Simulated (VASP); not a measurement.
Method: PBEsol GGA, VASP's PBE PAW potentials (set 64) (plane waves; VASP).

The input files of a VASP run:

**KPOINTS**
```
Automatic mesh
0
Gamma
7 7 4
0 0 0
```

**POSCAR**
```
HfS2
1
    1.7943541318    -3.1079123147     0.0000000000
    1.7943541318     3.1079123147     0.0000000000
    0.0000000000     0.0000000000     5.9074480166
Hf S
1 2
Direct
  0.0000000000   0.0000000000   0.0000000000
  0.3333330000   0.6666670000   0.2447732326
  0.6666670000   0.3333330000   0.7552267674
```

INCAR:
```
ALGO = Normal
EDIFF = 1E-6
EDIFFG = -0.02
ENCUT = 500
GGA = PS
IBRION = 2
ISIF = 3
ISMEAR = 0
LASPH = .True.
LCHARG = .False.
LMAXMIX = 6
LREAL = .False.
LWAVE = .False.
NELM = 100
NSW = 40
PREC = Accurate
PSTRESS = 50
SIGMA = 0.05
SYSTEM = HfS2
```

POTCAR, in this order: Hf_pv S (PBE.64 set). Program: vasp_std.

Energy and stress use the plane-wave basis of the starting cell. Without a dispersion term in the relaxation, distances and binding between the weakly bound layers, chains or molecules are unreliable, and so is what depends on them.

Problem. What does the run give for the energy per atom (σ→0), volume per atom?

Solution. 
```
Quantity                       Result
---------------------  --------------
energy per atom (σ→0)  -7.989 eV/atom
volume per atom         19.44 Å³/atom
```

File OSZICAR:
```
...
  11 F= -.22145151E+02 E0= -.22145151E+02  d E =-.684840E-03
       N       E                     dE             d eps       ncg     rms          rms(c)
DAV:   1    -0.239656815673E+02    0.25652E-02   -0.82686E-03   903   0.645E-01    0.198E-01
DAV:   2    -0.239655548070E+02    0.12676E-03   -0.56366E-04  1008   0.154E-01    0.527E-02
DAV:   3    -0.239655188496E+02    0.35957E-04   -0.46449E-05  1051   0.512E-02    0.257E-02
DAV:   4    -0.239655068832E+02    0.11966E-04   -0.33607E-05  1085   0.424E-02    0.261E-02
DAV:   5    -0.239655072074E+02   -0.32420E-06   -0.84909E-07   595   0.749E-03
  12 F= -.22145191E+02 E0= -.22145191E+02  d E =-.724532E-03
```

The compound is HfS2 in the 1T layered structure. This run relaxes it under an external pressure of 5 GPa. The F and E0 in OSZICAR therefore include the pressure–volume term (they are enthalpies), while the energy per atom in the table leaves it out, as do the energies in the DAV lines. Symmetry was kept, so distortions that lower it aren't found.
